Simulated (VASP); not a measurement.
# NbTe2 (Fm-3m) in VASP: notebook

The runs below take NbTe2 through single point, relaxation of cell and atoms, with PBEsol.

Program: VASP 6.6.1. These are calculated values, not measurements. Logs are shortened: lines on timing, memory, paths and dates and some standing lists are left out, and cuts for length are marked.

**1. The cell of the first run**

It takes space group Fm-3m (No. 225, cubic). Conventional cell: a = 6.463 Å, b = 6.463 Å, c = 6.463 Å, α = 90.00°, β = 90.00°, γ = 90.00°. Nb (site symmetry m-3m) has 8 Te at 2.80 Å within 3.7 Å. Within 3.7 Å of Te (site symmetry -43m) lie 4 Nb at 2.80 Å and 6 Te at 3.23 Å.

**2. Single point, PBEsol**

INCAR reads:

```
PREC     = Accurate       # precision mode
ENCUT    = 500            # plane-wave cutoff, eV
EDIFF    = 1E-6           # SCF threshold, eV
ISMEAR   = 0              # smearing method
SIGMA    = 0.05           # smearing width, eV
LREAL    = F              # projectors in reciprocal space
LASPH    = T              # aspherical terms in the spheres
NELM     = 120            # most SCF steps
ALGO     = Normal         # electronic algorithm
ISIF     = 2              # what is computed and relaxed
LWAVE    = F              # write WAVECAR
LCHARG   = F              # write CHGCAR
GGA      = PS             # functional
NBANDS   = 20             # bands
GGA_COMPAT= F
```

KPOINTS reads:

```
Automatic mesh
0
Gamma
  5 5 5
```

POSCAR reads:

```
NbTe2
1.0
    0.0000000000      3.2316806842      3.2316806842
    3.2316806842      0.0000000000      3.2316806842
    3.2316806842      3.2316806842      0.0000000000
Nb Te
1 2
Direct
    0.0000000000      0.0000000000      0.0000000000
    0.2500000000      0.2500000000      0.2500000000
    0.7500000000      0.7500000000      0.7500000000
```

Potentials or basis: VASP PAW PBE potentials, release 64 (Nb_sv, Te).

Run with:

```bash
$ cat potpaw_PBE.64/Nb_sv/POTCAR potpaw_PBE.64/Te/POTCAR > POTCAR
$ mpirun -np 1 vasp_std > vasp.out
```

OUTCAR:

```text
PREC = Accurate
   ENCUT = 500
   EDIFF = 1E-6
   ISMEAR = 0
   LREAL = F
   LASPH = T
   NELM = 120
   ISIF = 2
   GGA = PS

 ion  position               nearest neighbor table
   1  0.000  0.000  0.000-   3 2.80   3 2.80   3 2.80   2 2.80   3 2.80   2 2.80   2 2.80   2 2.80

   2  0.250  0.250  0.250-   1 2.80   1 2.80   1 2.80   1 2.80   3 3.23   3 3.23   3 3.23   3 3.23
                             3 3.23   3 3.23
   3  0.750  0.750  0.750-   1 2.80   1 2.80   1 2.80   1 2.80   2 3.23   2 3.23   2 3.23   2 3.23
                             2 3.23   2 3.23

  LATTYP: Found a face centered cubic cell.
 ALAT       =     6.4633613684

  Lattice vectors:

 A1 = (   0.0000000000,   3.2316806842,   3.2316806842)
 A2 = (   3.2316806842,   0.0000000000,   3.2316806842)
 A3 = (   3.2316806842,   3.2316806842,   0.0000000000)

Analysis of symmetry for initial positions (statically):
=====================================================================
 Subroutine PRICEL returns:
 Original cell was already a primitive cell.

 Routine SETGRP: Setting up the symmetry group for a
 face centered cubic supercell.

 Subroutine GETGRP returns: Found 48 space group operations
 (whereof 48 operations were pure point group operations)
 out of a pool of 48 trial point group operations.

The static configuration has the point symmetry O_h .

Analysis of symmetry for dynamics (positions and initial velocities):
=====================================================================
 Subroutine PRICEL returns:
 Original cell was already a primitive cell.

 Routine SETGRP: Setting up the symmetry group for a
 face centered cubic supercell.

 Subroutine GETGRP returns: Found 48 space group operations
 (whereof 48 operations were pure point group operations)
 out of a pool of 48 trial point group operations.

The dynamic configuration has the point symmetry O_h .

 Subroutine INISYM returns: Found 48 space group operations
 (whereof 48 operations are pure point group operations),
 and found     1 'primitive' translations

----------------------------------------------------------------------------------------

                                     Primitive cell

  volume of cell :      67.5018

  direct lattice vectors                    reciprocal lattice vectors
     0.000000000  3.231680684  3.231680684    -0.154718256  0.154718256  0.154718256
     3.231680684  0.000000000  3.231680684     0.154718256 -0.154718256  0.154718256
     3.231680684  3.231680684  0.000000000     0.154718256  0.154718256 -0.154718256

  length of vectors
     4.570286653  4.570286653  4.570286653     0.267979881  0.267979881  0.267979881

  position of ions in fractional coordinates (direct lattice)
     0.000000000  0.000000000  0.000000000
     0.250000000  0.250000000  0.250000000
     0.750000000  0.750000000  0.750000000

  ion indices of the primitive-cell ions
   primitive index   ion index
                 1           1
                 2           2
                 3           3

----------------------------------------------------------------------------------------

 KPOINTS: Automatic mesh

Automatic generation of k-mesh.
 Grid dimensions read from file:
 generate k-points for:    5    5    5

 Generating k-lattice:

  Cartesian coordinates                     Fractional coordinates (reciprocal lattice)
    -0.030943651  0.030943651  0.030943651     0.200000000  0.000000000  0.000000000
     0.030943651 -0.030943651  0.030943651     0.000000000  0.200000000  0.000000000
     0.030943651  0.030943651 -0.030943651     0.000000000  0.000000000  0.200000000

  Length of vectors
     0.053595976  0.053595976  0.053595976

  Shift w.r.t. Gamma in fractional coordinates (k-lattice)
     0.000000000  0.000000000  0.000000000

 Subroutine IBZKPT returns following result:
 ===========================================

 Found     10 irreducible k-points:

 Following reciprocal coordinates:
            Coordinates               Weight
  0.000000  0.000000  0.000000      1.000000
  0.200000  0.000000  0.000000      8.000000
  0.400000  0.000000  0.000000      8.000000
  0.200000  0.200000  0.000000      6.000000
  0.400000  0.200000  0.000000     24.000000
 -0.400000  0.200000  0.000000     24.000000
 -0.200000  0.200000  0.000000     12.000000
  0.400000  0.400000  0.000000      6.000000
 -0.400000  0.400000  0.000000     12.000000
 -0.400000  0.400000  0.200000     24.000000
   k-points           NKPTS =     10   k-points in BZ     NKDIM =     10   number of bands    NBANDS=     20
   number of dos      NEDOS =    301   number of ions     NIONS =      3
   total plane-waves  NPLWV =  46656
   dimension x,y,z NGX =    36 NGY =   36 NGZ =   36
   dimension x,y,z NGXF=    72 NGYF=   72 NGZF=   72
   ions per type =               1   2
   NGX,Y,Z   is equivalent  to a cutoff of  13.10, 13.10, 13.10 a.u.
   NGXF,Y,Z  is equivalent  to a cutoff of  26.19, 26.19, 26.19 a.u.
 SYSTEM =  unknown system
   PREC   = accura    normal or accurate (medium, high low for compatibility)
   ISTART =      0    job   : 0-new  1-cont  2-samecut
   ICHARG =      2    charge: 1-file 2-atom 10-const
   ISPIN  =      1    spin polarized calculation?
   LNONCOLLINEAR =      F non collinear calculations
   LSORBIT =      F    spin-orbit coupling
   LASPH  =      T    aspherical Exc in radial PAW
   ENCUT  =  500.0 eV  36.75 Ry    6.06 a.u.   8.33  8.33  8.33*2*pi/ulx,y,z
   NELM   =    120;   NELMIN=  2; NELMDL= -5     # of ELM steps
   EDIFF  = 0.1E-05   stopping-criterion for ELM
   LREAL  =      F    real-space projection
   EDIFFG = 0.1E-04   stopping-criterion for IOM
   NSW    =      0    number of steps for IOM
   IBRION =     -1    ionic relax: 0-MD 1-quasi-New 2-CG
   NFREE  =      0    steps in history (QN), initial steepest desc. (CG)
   ISIF   =      2    stress and relaxation
   ISYM   =      2    0-nonsym 1-usesym 2-fastsym
   POTIM  = 0.5000    time-step for ionic-motion
   TEBEG  =    0.0;   TEEND  =   0.0 temperature during run
   PSTRESS=    0.0 pullay stress
   NELECT =      25.0000    total number of electrons
   NUPDOWN=      -1.0000    fix difference up-down
   EMIN   =  10.00;   EMAX   =-10.00  energy-range for DOS
   EFERMI =   0.00;   METHOD = LEGACY
   ISMEAR =     0;   SIGMA  =   0.05  broadening in eV -4-tet -1-fermi 0-gaus
   EFERMI_NEDOS =   21; number of points for ismear=-14 and -15
   IALGO  =     38    algorithm
   IMIX   =      4    mixing-type and parameters
     AMIX     =   0.40;   BMIX     =  1.00
     AMIX_MAG =   1.60;   BMIX_MAG =  1.00
  volume/ion in A,a.u.               =      22.50       151.84
  Fermi-wavevector in a.u.,A,eV,Ry     =   1.175664  2.221682 18.805766  1.382185
  Thomas-Fermi vector in A             =   2.312040
   LORBIT       =      0    0 simple, 1 ext, 2 COOP (PROOUT), +10 PAW based schemes
   GGA     = PS    functional components
   LHFCALC =     F    Hartree Fock is set to
   AEXX    =    0.0000 exact exchange contribution
   IVDW    =     0    specifies the selected vdW correction
   LEPSILON=     F    determine dielectric tensor
   LRPA    =     F    only Hartree local field effects (RPA)
 non-spin polarized calculation
 Gauss-broadening in eV      SIGMA  =   0.05
  energy-cutoff  :      500.00
  volume of cell :       67.50
 maximum number of plane-waves:      1736
 NGX is ok and might be reduce to    36
   NGX = 17   NGY = 17   NGZ = 17

 number of electron      24.9999999 magnetization

 Free energy of the ion-electron system (eV)
  ---------------------------------------------------
  ext. energy  EPLUGINS =         0.00000000
  ---------------------------------------------------
  free energy    TOTEN  =       -17.58842028 eV

  energy without entropy =      -17.57671016  energy(sigma->0) =      -17.58256522

 E-fermi :  10.3534     XC(G=0): -11.0895

 val. band max:       10.3449746416   @ k =  -0.4000   0.2000   0.0000
 cond. band min:      10.3970057290   @ k =   0.4000   0.4000   0.0000
 fundamental gap:      0.0520310874
 Fermi energy:        10.3534037641

 k-point     1 :       0.0000    0.0000    0.0000
  band No.  band energies     occupation
      1     -44.2847      2.00000
      2     -20.4864      2.00000
      3     -20.4864      2.00000
      4     -20.4864      2.00000
      5      -4.0739      2.00000
      6       1.2424      2.00000
[... 12 lines left out ...]
     19      14.7911      0.00000
     20      14.7911      0.00000

 k-point     2 :       0.2000    0.0000    0.0000
  band No.  band energies     occupation
      1     -44.2842      2.00000
      2     -20.4998      2.00000
      3     -20.4883      2.00000
      4     -20.4883      2.00000
      5      -3.6767      2.00000
      6       0.2413      2.00000
[... 12 lines left out ...]
     19      15.6826      0.00000
     20      16.1507      0.00000

 k-point     3 :       0.4000    0.0000    0.0000
  band No.  band energies     occupation
      1     -44.2835      2.00000
      2     -20.5214      2.00000
      3     -20.4914      2.00000
      4     -20.4914      2.00000
      5      -2.6557      2.00000
      6      -1.2022      2.00000
[... 12 lines left out ...]
     19      17.2625      0.00000
     20      17.2625      0.00000

 k-point     4 :       0.2000    0.2000    0.0000
  band No.  band energies     occupation
      1     -44.2841      2.00000
      2     -20.5005      2.00000
      3     -20.4909      2.00000
      4     -20.4909      2.00000
      5      -3.5463      2.00000
      6       0.1244      2.00000
[... 107 lines left out ...]
 k-point     9 :      -0.4000    0.4000    0.0000
  band No.  band energies     occupation
      1     -44.2829      2.00000
      2     -20.5216      2.00000
      3     -20.5054      2.00000
      4     -20.4978      2.00000
      5      -1.8727      2.00000
      6      -1.2928      2.00000
[... 12 lines left out ...]
     19      17.4527      0.00000
     20      18.1075      0.00000

 k-point    10 :      -0.4000    0.4000    0.2000
  band No.  band energies     occupation
      1     -44.2830      2.00000
      2     -20.5169      2.00000
      3     -20.5071      2.00000
      4     -20.4973      2.00000
      5      -1.9996      2.00000
      6      -1.3295      2.00000
[... 12 lines left out ...]
     19      16.3501      0.00000
     20      18.1142      0.00000

------------------------ aborting loop because EDIFF is reached ----------------------------------------

  FORCE on cell =-STRESS in cart. coord.  units (eV):
  Direction    XX          YY          ZZ          XY          YZ          ZX
  --------------------------------------------------------------------------------------
  -------------------------------------------------------------------------------------
  Total        6.3034748      6.3034748      6.3034748     -0.0000000     -0.0000000      0.0000000
  in kB      149.6150499    149.6150499    149.6150499     -0.0000000     -0.0000000      0.0000000
  external PRESSURE =     149.6150499 kB  Pullay stress =       0.0000000 kB

 VOLUME and BASIS-vectors are now :
 -----------------------------------------------------------------------------
  energy-cutoff  :      500.00
  volume of cell :       67.50
      direct lattice vectors                 reciprocal lattice vectors
     0.000000000  3.231680684  3.231680684    -0.154718256  0.154718256  0.154718256
     3.231680684  0.000000000  3.231680684     0.154718256 -0.154718256  0.154718256
     3.231680684  3.231680684  0.000000000     0.154718256  0.154718256 -0.154718256

 POSITION                                       TOTAL-FORCE (eV/Angst)
 -----------------------------------------------------------------------------------
      0.00000      0.00000      0.00000        -0.000000     -0.000000     -0.000000
      1.61584      1.61584      1.61584         0.000000      0.000000      0.000000
      4.84752      4.84752      4.84752        -0.000000     -0.000000     -0.000000
 -----------------------------------------------------------------------------------
    total drift:                               -0.000000      0.000000      0.000000

  FREE ENERGIE OF THE ION-ELECTRON SYSTEM (eV)
  ---------------------------------------------------
  free  energy   TOTEN  =       -17.5884202817 eV

  energy  without entropy=      -17.5767101559  energy(sigma->0) =      -17.58256522
```

Wall time 12 s (1 thread of AMD EPYC 9R45 (Zen 5), shared host); peak memory 0.17 GiB.

What came out:

```yaml
Free_energy: -17.5884 eV
Pressure: 15.0 GPa
Band_gap_on_the_k_mesh: zero (an odd number of electrons rules out a gap without spin polarisation)
```

Levels at points of the mesh, in eV from the Fermi level:
```
           k point  band 8  band 9  band 10  band 11  band 12  band 13  band 14  band 15  band 16  band 17
(0.00, 0.00, 0.00)   -5.60   -5.60    -0.68    -0.68     0.14     0.14     0.14     3.38     3.38     3.38
```

Caveat: the cell stands under pressure; the PAW data sets were made with another functional, which shifts forces and pressure a little; spin-orbit coupling is left out, which moves the levels of the heavy elements.

**3. Single point, PBEsol**

This run uses another cell than the first one, of 25.52 Å³/atom.

INCAR reads:

```
SYSTEM = NbTe2
PREC = Accurate
ENCUT = 500
EDIFF = 1E-6
ISMEAR = 0
SIGMA = 0.05
LREAL = .False.
LASPH = .True.
NELM = 120
ALGO = Normal
ISIF = 2
LWAVE = .False.
LCHARG = .True.
GGA = PS
LELF = .True.
LVHAR = .True.
NBANDS = 20
GGA_COMPAT = .False.
```

KPOINTS reads:

```
Automatic mesh
0
Gamma
  5 5 5
  0 0 0
```

POSCAR reads:

```
NbTe2
1.0
    0.0000000000      3.3703496710      3.3703496710
    3.3703496710      0.0000000000      3.3703496710
    3.3703496710      3.3703496710      0.0000000000
Nb Te
1 2
Direct
    0.0000000000      0.0000000000      0.0000000000
    0.2500000000      0.2500000000      0.2500000000
    0.7500000000      0.7500000000      0.7500000000
```

Potentials or basis: VASP PAW PBE potentials, release 64 (Nb_sv, Te).

Run with:

```bash
$ cat potpaw_PBE.64/Nb_sv/POTCAR potpaw_PBE.64/Te/POTCAR > POTCAR
$ mpirun -np 1 vasp_std > vasp.out
```

It took 14 s on 1 thread of AMD EPYC 9R45 (Zen 5), shared host; peak memory 0.17 GiB.

The run converged. Its results:

| Property | Result |
| --- | --- |
| Free energy | -17.9669 eV |
| Pressure | 0.0 GPa |
| Band gap on the k mesh | zero (an odd number of electrons rules out a gap without spin polarisation) |

Levels at points of the mesh, in eV from the Fermi level:
| k point | band 9 | band 10 | band 11 | band 12 | band 13 | band 14 | band 15 | band 16 | band 17 | band 18 |
| --- | --- | --- | --- | --- | --- | --- | --- | --- | --- | --- |
| (0.00, 0.00, 0.00) | -5.01 | -0.53 | -0.53 | -0.11 | -0.11 | -0.11 | 3.29 | 3.29 | 3.29 | 3.66 |

Caveat: the PAW data sets were made with another functional, which shifts forces and pressure a little; spin-orbit coupling is left out, which moves the levels of the heavy elements.

**4. Relaxation of cell and atoms, PBEsol**

This run uses another cell than the first one, of 24.84 Å³/atom.

INCAR reads:

```
SYSTEM = NbTe2
ALGO = Normal ; EDIFF = 1E-7
EDIFFG = -0.03 ; ENCUT = 500
GGA = PS ; GGA_COMPAT = .False.
IBRION = 2 ; ISIF = 3
ISMEAR = 0 ; LASPH = .True.
LCHARG = .False. ; LREAL = .False.
LWAVE = .False. ; NELM = 120
NELMIN = 4 ; NSW = 50
PREC = Accurate ; SIGMA = 0.05
```

KPOINTS reads:

```
k-points
0
Gamma
  5 5 5
  0 0 0
```

POSCAR reads:

```
NbTe2
1.0
    0.0000000000      3.3400000000      3.3400000000
    3.3400000000      0.0000000000      3.3400000000
    3.3400000000      3.3400000000      0.0000000000
Nb Te
1 2
Direct
    0.0000000000      0.0000000000      0.0000000000
    0.2500000000      0.2500000000      0.2500000000
    0.7500000000      0.7500000000      0.7500000000
```

Run with:

```bash
$ cat potpaw_PBE.64/Nb_sv/POTCAR potpaw_PBE.64/Te/POTCAR > POTCAR
$ mpirun -np 1 vasp_std > vasp.out
```

Run time: 34 s. Hardware: 1 thread of AMD EPYC 9R45 (Zen 5), shared host; peak memory 0.18 GiB.

Results (log left out):

```
Free energy                           : -17.9664 eV
Relaxed volume                        : 25.52 Å³/atom
Relaxed cell                          : a = 4.766 Å, b = 4.766 Å, c = 4.766 Å, α = 60.00°, β = 60.00°, γ = 60.00°
Space group after relaxing (to 0.1 Å) : Fm-3m (No. 225)
Energy gained by relaxing             : 5.3 meV/atom
Ionic steps                           : 3
Pressure after relaxing               : 0.0 GPa
Band gap on the k mesh                : zero (an odd number of electrons rules out a gap without spin polarisation)
```

The path:
```tsv
step	energy change (eV)	largest force (eV/Å)	pressure (GPa)	volume (Å³)
1	0.0000	0.0000	2.59	74.52
2	0.0041	0.0000	-2.60	78.94
3	-0.0160	0.0000	-0.01	76.55
```

Final structure:
```
Nb Te
1.0
     0.00000    3.37009    3.37009
     3.37009    0.00000    3.37009
     3.37009    3.37009    0.00000
Nb Te
1 2
Direct
  0.00000 0.00000 0.00000
  0.25000 0.25000 0.25000
  0.75000 0.75000 0.75000
```

Levels at points of the mesh, in eV from the Fermi level:
| k point | band 10 | band 11 | band 12 | band 13 | band 14 | band 15 | band 16 |
| --- | --- | --- | --- | --- | --- | --- | --- |
| (0.00, 0.00, 0.00) | -0.53 | -0.53 | -0.11 | -0.11 | -0.11 | 3.29 | 3.29 |

Caveat: the PAW data sets were made with another functional, which shifts forces and pressure a little; spin-orbit coupling is left out, which moves the levels of the heavy elements.

**5. The runs side by side**

```csv
task,cell,gap on the mesh (eV),pressure (GPa)
single point,"a = 4.570 Å, angles 60.0°, 3 atoms",none,15.0
single point,"a = 4.766 Å, angles 60.0°, 3 atoms",none,0.0
relaxation of cell and atoms,"relaxed from a = 4.723 Å, angles 60.0°, 3 atoms",none,0.0
```

Alike in all rows: level PBEsol; potentials or basis VASP PAW PBE potentials, release 64 (Nb_sv, Te); no spin polarisation; k mesh 5 × 5 × 5; cutoff (eV) 500; smearing gaussian 0.05 eV.

Caveats: the PAW data sets were made with another functional, which shifts forces and pressure a little; spin-orbit coupling is left out, which moves the levels of the heavy elements; the cell stands under pressure (at least some runs).

Absolute energies hang on the potentials; compare differences alone.
